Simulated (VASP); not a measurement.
# AlFe3: structure and properties in VASP, part 7 of 8

Wanted: the relaxed cell of AlFe3 and its properties. The start is a computed cell from the Materials Project.

VASP 6.6.1, plane waves and PAW; the level of theory is named at each step.

Still holding for the runs below: The magnetic order is the lowest of the few collinear ones that converged above; longer or canted patterns were not tried. The k-mesh is coarse for a metal.

So far, moment of the cell, from the last line of the log (μB): step 2 (magnetic order: ferromagnetic) 6.00; step 9 (single point with fields (PBEsol)) 5.74; step 10 (band structure (PBEsol)) 5.74; step 11 (total and projected DOS (PBEsol)) 5.73; step 13 (volume scan with PBEsol, volume scale 0.96) 5.53.

**14. Volume scan with PBEsol, volume scale 0.98**

Level of this step: PBEsol, spin-polarised from a ferromagnetic start; plane waves and PAW (Al, Fe) (VASP).

Input file INCAR:

```
SYSTEM = AlFe3
PREC = Accurate
ENCUT = 400
EDIFF = 1E-06
NELM = 100
ISMEAR = 1
SIGMA = 0.2
LREAL = .FALSE.
ALGO = Normal
GGA = PS
NBANDS = 25
ISPIN = 2
MAGMOM = -0.054 2.295 1.781 1.781
LASPH = .TRUE.
LMAXMIX = 4
LORBIT = 11
LWAVE = .FALSE.
LCHARG = .FALSE.
KPAR = 8
ISIF = 2
```

Input file POSCAR:

```
AlFe3
1.0
    0.0000000000      2.8093460674      2.8093460674
    2.8093460674      0.0000000000      2.8093460674
    2.8093460674      2.8093460674      0.0000000000
Al Fe
1 3
Direct
    0.0000000000      0.0000000000      0.0000000000
    0.5000000000      0.5000000000      0.5000000000
    0.2500000000      0.2500000000      0.2500000000
    0.7500000000      0.7500000000      0.7500000000
```

Input file KPOINTS:

```
Automatic mesh
0
Gamma
7 7 7
0 0 0
```

PAW data sets: Al and Fe (PBE family, release 64).

Started as:

```
mpirun -np 8 vasp_std
```

The log of the run:

```text
[... set-up lines as in an earlier step ...]
 entering main loop
       N       E                     dE             d eps       ncg     rms          rms(c)
DAV:   1     0.146301786638E+03    0.14630E+03   -0.90352E+03  2032   0.103E+03
DAV:   2    -0.298408446078E+02   -0.17614E+03   -0.16231E+03  2000   0.251E+02
DAV:   3    -0.365620602654E+02   -0.67212E+01   -0.63749E+01  2362   0.683E+01
DAV:   4    -0.366721850911E+02   -0.11012E+00   -0.10992E+00  2506   0.803E+00
[...]
DAV:  16    -0.316244641223E+02   -0.40496E-05   -0.15627E-05  2511   0.666E-02    0.387E-02
DAV:  17    -0.316244688383E+02   -0.47160E-05   -0.37434E-06  1936   0.437E-02    0.113E-02
DAV:  18    -0.316244689779E+02   -0.13957E-06   -0.93887E-07  1154   0.180E-02
   1 F= -.31624469E+02 E0= -.31629442E+02  d E =0.149198E-01  mag=     5.6412
```

The job ended after 15 s (8 MPI ranks of AMD EPYC 7R43, shared host; peak memory 1.2 GiB; 1.9 min of CPU time).

Parts of OUTCAR (step 14):

```text
  Total        1.1238190      1.1238190      1.1238190     -0.0000000      0.0000000     -0.0000000
  in kB       40.6032926     40.6032926     40.6032926     -0.0000000      0.0000000     -0.0000000
  external PRESSURE =      40.6032926 kB  Pullay stress =       0.0000000 kB

 POSITION                                       TOTAL-FORCE (eV/Angst)
 -----------------------------------------------------------------------------------
      0.00000      0.00000      0.00000         0.000000      0.000000     -0.000000
      2.80935      2.80935      2.80935         0.000000      0.000000     -0.000000
      1.40467      1.40467      1.40467        -0.000000     -0.000000      0.000000
      4.21402      4.21402      4.21402        -0.000000      0.000000     -0.000000
 -----------------------------------------------------------------------------------
    total drift:                                0.000000      0.000000      0.000000

  FREE ENERGIE OF THE ION-ELECTRON SYSTEM (eV)
  ---------------------------------------------------
  free  energy   TOTEN  =       -31.6244689779 eV

  energy  without entropy=      -31.6393887392  energy(sigma->0) =      -31.62944223

 magnetization (x)
# of ion       s       p       d       tot
------------------------------------------
    1       -0.008  -0.044   0.000  -0.052
    2       -0.010  -0.043   2.313   2.260
    3       -0.010  -0.038   1.790   1.742
    4       -0.010  -0.038   1.790   1.742
--------------------------------------------------
tot         -0.038  -0.163   5.893   5.692

[... 1 part as in an earlier step ...]

[... 2 further parts left out ...]
[key lines of the parts left out:]
E-fermi :   7.3864
```

The pressure falls from 8.57 to 4.06 GPa.

The run ends at a pressure of 4.06 GPa.

**15. Volume scan with PBEsol, volume scale 1**

INCAR is that of step 14.

Input file POSCAR:

```
AlFe3
1.0
    0.0000000000      2.8283287112      2.8283287112
    2.8283287112      0.0000000000      2.8283287112
    2.8283287112      2.8283287112      0.0000000000
Al Fe
1 3
Direct
    0.0000000000      0.0000000000      0.0000000000
    0.5000000000      0.5000000000      0.5000000000
    0.2500000000      0.2500000000      0.2500000000
    0.7500000000      0.7500000000      0.7500000000
```

KPOINTS is that of step 14.

Started as:

```
mpirun -np 8 vasp_std
```

The log of the run:

```text
[... set-up lines as in an earlier step ...]
 entering main loop
       N       E                     dE             d eps       ncg     rms          rms(c)
DAV:   1     0.144922528796E+03    0.14492E+03   -0.90644E+03  2032   0.101E+03
DAV:   2    -0.300657914872E+02   -0.17499E+03   -0.16157E+03  2000   0.250E+02
DAV:   3    -0.365615580026E+02   -0.64958E+01   -0.61245E+01  2367   0.668E+01
DAV:   4    -0.366685929184E+02   -0.10703E+00   -0.10681E+00  2517   0.777E+00
[...]
DAV:  17    -0.316380861095E+02   -0.86201E-05   -0.39332E-06  2153   0.410E-02    0.158E-02
DAV:  18    -0.316380872329E+02   -0.11234E-05   -0.98884E-07  1082   0.227E-02    0.798E-03
DAV:  19    -0.316380871070E+02    0.12585E-06   -0.11693E-06  1142   0.104E-02
   1 F= -.31638087E+02 E0= -.31643527E+02  d E =0.163210E-01  mag=     5.7403
```

Run time: 15 s. Hardware: 8 MPI ranks; peak memory 1.3 GiB; 1.8 min of CPU time.

From OUTCAR (step 15):

```text
  Total        0.0048607      0.0048607      0.0048607      0.0000000      0.0000000     -0.0000000
  in kB        0.1721037      0.1721037      0.1721037      0.0000000      0.0000000     -0.0000000
  external PRESSURE =       0.1721037 kB  Pullay stress =       0.0000000 kB

 POSITION                                       TOTAL-FORCE (eV/Angst)
 -----------------------------------------------------------------------------------
      0.00000      0.00000      0.00000        -0.000000      0.000000     -0.000000
      2.82833      2.82833      2.82833        -0.000000      0.000000     -0.000000
      1.41416      1.41416      1.41416         0.000000     -0.000000      0.000000
      4.24249      4.24249      4.24249         0.000000      0.000000     -0.000000
 -----------------------------------------------------------------------------------
    total drift:                                0.000000      0.000000      0.000000

  FREE ENERGIE OF THE ION-ELECTRON SYSTEM (eV)
  ---------------------------------------------------
  free  energy   TOTEN  =       -31.6380871070 eV

  energy  without entropy=      -31.6544081403  energy(sigma->0) =      -31.64352745

 magnetization (x)
# of ion       s       p       d       tot
------------------------------------------
    1       -0.009  -0.045   0.000  -0.054
    2       -0.010  -0.043   2.348   2.295
    3       -0.010  -0.038   1.830   1.781
    4       -0.010  -0.038   1.830   1.781
--------------------------------------------------
tot         -0.039  -0.165   6.007   5.804

[... 2 parts as in an earlier step ...]

[... 1 further part left out ...]
[key lines of the parts left out:]
E-fermi :   7.1724
```

The pressure falls from 4.06 to 0.02 GPa.

The run ends at a pressure of 0.02 GPa.

**16. Volume scan with PBEsol, volume scale 1.02**

INCAR is that of step 15.

Input file POSCAR:

```
AlFe3
1.0
    0.0000000000      2.8470599108      2.8470599108
    2.8470599108      0.0000000000      2.8470599108
    2.8470599108      2.8470599108      0.0000000000
Al Fe
1 3
Direct
    0.0000000000      0.0000000000      0.0000000000
    0.5000000000      0.5000000000      0.5000000000
    0.2500000000      0.2500000000      0.2500000000
    0.7500000000      0.7500000000      0.7500000000
```

KPOINTS is that of step 15.

Started as:

```
mpirun -np 8 vasp_std
```

The log of the run:

```text
[... set-up lines as in an earlier step ...]
 entering main loop
       N       E                     dE             d eps       ncg     rms          rms(c)
DAV:   1     0.145680996226E+03    0.14568E+03   -0.89052E+03  2024   0.100E+03
DAV:   2    -0.297544471536E+02   -0.17544E+03   -0.16188E+03  2001   0.250E+02
DAV:   3    -0.365218425695E+02   -0.67674E+01   -0.62777E+01  2407   0.675E+01
DAV:   4    -0.366377369274E+02   -0.11589E+00   -0.11568E+00  2457   0.817E+00
[...]
DAV:  16    -0.316297929940E+02    0.13653E-05   -0.14746E-05  2139   0.766E-02    0.283E-02
DAV:  17    -0.316297975472E+02   -0.45533E-05   -0.22872E-06  1402   0.219E-02    0.124E-02
DAV:  18    -0.316297974936E+02    0.53615E-07   -0.88312E-07  1051   0.224E-02
   1 F= -.31629797E+02 E0= -.31635267E+02  d E =0.164072E-01  mag=     5.8301
```

The job ended after 14 s (8 MPI ranks; peak memory 1.3 GiB; 98 s of CPU time).

Parts of OUTCAR (step 16):

```text
  Total       -1.0618878     -1.0618878     -1.0618878      0.0000000     -0.0000000     -0.0000000
  in kB      -36.8611927    -36.8611927    -36.8611927      0.0000000     -0.0000000     -0.0000000
  external PRESSURE =     -36.8611927 kB  Pullay stress =       0.0000000 kB

 POSITION                                       TOTAL-FORCE (eV/Angst)
 -----------------------------------------------------------------------------------
      0.00000      0.00000      0.00000         0.000000      0.000000     -0.000000
      2.84706      2.84706      2.84706         0.000000      0.000000     -0.000000
      1.42353      1.42353      1.42353        -0.000000     -0.000000     -0.000000
      4.27059      4.27059      4.27059         0.000000      0.000000      0.000000
 -----------------------------------------------------------------------------------
    total drift:                                0.000000      0.000000      0.000000

  FREE ENERGIE OF THE ION-ELECTRON SYSTEM (eV)
  ---------------------------------------------------
  free  energy   TOTEN  =       -31.6297974936 eV

  energy  without entropy=      -31.6462047319  energy(sigma->0) =      -31.63526657

 magnetization (x)
# of ion       s       p       d       tot
------------------------------------------
    1       -0.009  -0.046   0.000  -0.055
    2       -0.010  -0.043   2.381   2.328
    3       -0.010  -0.038   1.865   1.817
    4       -0.010  -0.038   1.865   1.817
--------------------------------------------------
tot         -0.039  -0.166   6.111   5.906

[... 1 part as in an earlier step ...]

[... 2 further parts left out ...]
[key lines of the parts left out:]
E-fermi :   6.9716
```

The pressure falls from 0.02 to -3.69 GPa.

The run ends at a pressure of -3.69 GPa.

**17. Volume scan with PBEsol, volume scale 1.04**

INCAR is that of step 16.

Input file POSCAR:

```
AlFe3
1.0
    0.0000000000      2.8655478308      2.8655478308
    2.8655478308      0.0000000000      2.8655478308
    2.8655478308      2.8655478308      0.0000000000
Al Fe
1 3
Direct
    0.0000000000      0.0000000000      0.0000000000
    0.5000000000      0.5000000000      0.5000000000
    0.2500000000      0.2500000000      0.2500000000
    0.7500000000      0.7500000000      0.7500000000
```

KPOINTS is that of step 16.

Started as:

```
mpirun -np 8 vasp_std
```

The log of the run:

```text
[... set-up lines as in an earlier step ...]
 entering main loop
       N       E                     dE             d eps       ncg     rms          rms(c)
DAV:   1     0.141739300967E+03    0.14174E+03   -0.89948E+03  2016   0.101E+03
DAV:   2    -0.301928391258E+02   -0.17193E+03   -0.15865E+03  2001   0.247E+02
DAV:   3    -0.364773582116E+02   -0.62845E+01   -0.59348E+01  2444   0.656E+01
DAV:   4    -0.365843006893E+02   -0.10694E+00   -0.10675E+00  2528   0.772E+00
[...]
DAV:  16    -0.316019634181E+02    0.64425E-05   -0.22096E-05  2480   0.101E-01    0.204E-02
DAV:  17    -0.316019660024E+02   -0.25844E-05   -0.20178E-06  1366   0.160E-02    0.107E-02
DAV:  18    -0.316019657790E+02    0.22347E-06   -0.80166E-07  1028   0.228E-02
   1 F= -.31601966E+02 E0= -.31607230E+02  d E =0.157916E-01  mag=     5.9095
```

The job ended after 14 s (8 MPI ranks; peak memory 1.2 GiB; 1.7 min of CPU time).

From OUTCAR (step 17):

```text
  Total       -2.0579025     -2.0579025     -2.0579025      0.0000000      0.0000000      0.0000000
  in kB      -70.0619791    -70.0619791    -70.0619791      0.0000000      0.0000000      0.0000000
  external PRESSURE =     -70.0619791 kB  Pullay stress =       0.0000000 kB

 POSITION                                       TOTAL-FORCE (eV/Angst)
 -----------------------------------------------------------------------------------
      0.00000      0.00000      0.00000         0.000000      0.000000      0.000000
      2.86555      2.86555      2.86555         0.000000      0.000000      0.000000
      1.43277      1.43277      1.43277        -0.000000     -0.000000      0.000000
      4.29832      4.29832      4.29832         0.000000      0.000000     -0.000000
 -----------------------------------------------------------------------------------
    total drift:                                0.000000      0.000000      0.000000

  FREE ENERGIE OF THE ION-ELECTRON SYSTEM (eV)
  ---------------------------------------------------
  free  energy   TOTEN  =       -31.6019657790 eV

  energy  without entropy=      -31.6177573601  energy(sigma->0) =      -31.60722964

 magnetization (x)
# of ion       s       p       d       tot
------------------------------------------
    1       -0.010  -0.047   0.000  -0.057
    2       -0.010  -0.043   2.410   2.357
    3       -0.010  -0.038   1.897   1.849
    4       -0.010  -0.038   1.897   1.849
--------------------------------------------------
tot         -0.040  -0.166   6.204   5.999

[... 1 part as in an earlier step ...]

[... 2 further parts left out ...]
[key lines of the parts left out:]
E-fermi :   6.7844
```

The pressure falls from -3.69 to -7.01 GPa.

The run ends at a pressure of -7.01 GPa.

**18. Volume scan with PBEsol, volume scale 1.06**

A prediction first. A parabola through the 5 pressures of evenly scaled cells so far, P = 0.00 -193.9 t +388 t² GPa with t = ln(V/V₁) and V₁ the volume at scale 1, gives -9.98 GPa at t = +0.0583.

INCAR is that of step 17.

Input file POSCAR:

```
AlFe3
1.0
    0.0000000000      2.8838002200      2.8838002200
    2.8838002200      0.0000000000      2.8838002200
    2.8838002200      2.8838002200      0.0000000000
Al Fe
1 3
Direct
    0.0000000000      0.0000000000      0.0000000000
    0.5000000000      0.5000000000      0.5000000000
    0.2500000000      0.2500000000      0.2500000000
    0.7500000000      0.7500000000      0.7500000000
```

KPOINTS is that of step 17.

Started as:

```
mpirun -np 8 vasp_std
```

The log of the run:

```text
[... set-up lines as in an earlier step ...]
 entering main loop
       N       E                     dE             d eps       ncg     rms          rms(c)
DAV:   1     0.143977258380E+03    0.14398E+03   -0.89686E+03  2016   0.995E+02
DAV:   2    -0.299392932129E+02   -0.17392E+03   -0.16032E+03  2000   0.247E+02
DAV:   3    -0.364007306706E+02   -0.64614E+01   -0.60870E+01  2417   0.662E+01
DAV:   4    -0.365085475744E+02   -0.10782E+00   -0.10761E+00  2474   0.772E+00
[...]
DAV:  16    -0.315559956053E+02    0.65694E-05   -0.23842E-05  2615   0.116E-01    0.153E-02
DAV:  17    -0.315559968608E+02   -0.12555E-05   -0.19042E-06  1316   0.216E-02    0.905E-03
DAV:  18    -0.315559967154E+02    0.14541E-06   -0.63597E-07  1018   0.170E-02
   1 F= -.31555997E+02 E0= -.31560494E+02  d E =0.134929E-01  mag=     5.9825
```

The job ended after 14 s (8 MPI ranks; peak memory 1.3 GiB).

Parts of OUTCAR (step 18):

```text
  Total       -2.9894333     -2.9894333     -2.9894333     -0.0000000      0.0000000      0.0000000
  in kB      -99.8559473    -99.8559473    -99.8559473     -0.0000000      0.0000000      0.0000000
  external PRESSURE =     -99.8559473 kB  Pullay stress =       0.0000000 kB

 POSITION                                       TOTAL-FORCE (eV/Angst)
 -----------------------------------------------------------------------------------
      0.00000      0.00000      0.00000         0.000000      0.000000      0.000000
      2.88380      2.88380      2.88380         0.000000      0.000000      0.000000
      1.44190      1.44190      1.44190        -0.000000     -0.000000      0.000000
      4.32570      4.32570      4.32570         0.000000     -0.000000     -0.000000
 -----------------------------------------------------------------------------------
    total drift:                                0.000000      0.000000      0.000000

  FREE ENERGIE OF THE ION-ELECTRON SYSTEM (eV)
  ---------------------------------------------------
  free  energy   TOTEN  =       -31.5559967154 eV

  energy  without entropy=      -31.5694895946  energy(sigma->0) =      -31.56049434

 magnetization (x)
# of ion       s       p       d       tot
------------------------------------------
    1       -0.011  -0.048   0.000  -0.058
    2       -0.010  -0.042   2.433   2.381
    3       -0.010  -0.038   1.929   1.881
    4       -0.010  -0.038   1.929   1.881
--------------------------------------------------
tot         -0.040  -0.166   6.290   6.084

[... 1 part as in an earlier step ...]

[... 2 further parts left out ...]
[key lines of the parts left out:]
E-fermi :   6.6079
```

The pressure falls from -7.01 to -9.99 GPa. The parabola predicted -9.98 GPa, +0.01 GPa off.

**19. The series together**

Times are for 8 MPI ranks of AMD EPYC 7R43, shared host. The runs compared:

```
no.  volume scale  energy above the lowest point (meV/atom)  pressure (GPa)  time  memory (GiB)
  1          0.96                                      13.3           8.570  14 s           1.3
  2          0.98                                      3.52           4.060  15 s           1.2
  3             1                                         0         0.01721  15 s           1.3
  4          1.02                                      2.07          -3.686  14 s           1.3
  5          1.04                                      9.07          -7.006  14 s           1.2
  6          1.06                                     20.76          -9.986  14 s           1.3
```

**20. Fit for PBEsol**

This step: Birch-Murnaghan fit, PBEsol; plane waves and PAW (VASP 6.6.1).

This step runs nothing: it gathers the runs above.

This step gave:

* pressure derivative of the bulk modulus: 4.177
* r.m.s. error of the fit: 2.40e-5 eV/atom
* minimum inside the sampled range: yes
* bulk modulus: 195.8 GPa
* equilibrium volume of the fit: 11.34 Å³/atom

The energy above the fitted minimum by volume:

```
volume (Å³/atom)  energy above the fitted minimum (eV/atom)
          10.860                                     0.0134
          11.086                                    0.00357
          11.312                                     4.7e-5
          11.539                                    0.00211
          11.765                                    0.00912
          11.991                                     0.0208
```

The fitted volume lies +0.24 % from the relaxed one. At a finite cutoff and mesh the minimum of the energy and the zero of the stress don't quite coincide, and the relaxation stops at a threshold.

(Continued in part 8 of 8.)

[Lines on the potential files, build, host, timing and source positions are cut from VASP's logs without a mark.]

[Logs are printed without paths, hosts, clocks, repeated set-up lines and the standing remarks that a program may print on its own settings, such as how far it seeks lower states.]

[Hosts, paths, dates, database ids (printed as entryN), source tags and the programs' standing remarks are cut or masked in the printed files.]

[A measured line is paired with the nearest computed mode of its activity, which favours agreement.]

[In band tables of VASP the shares of atoms and orbitals are scaled to a sum of 1 inside the atoms' spheres.]
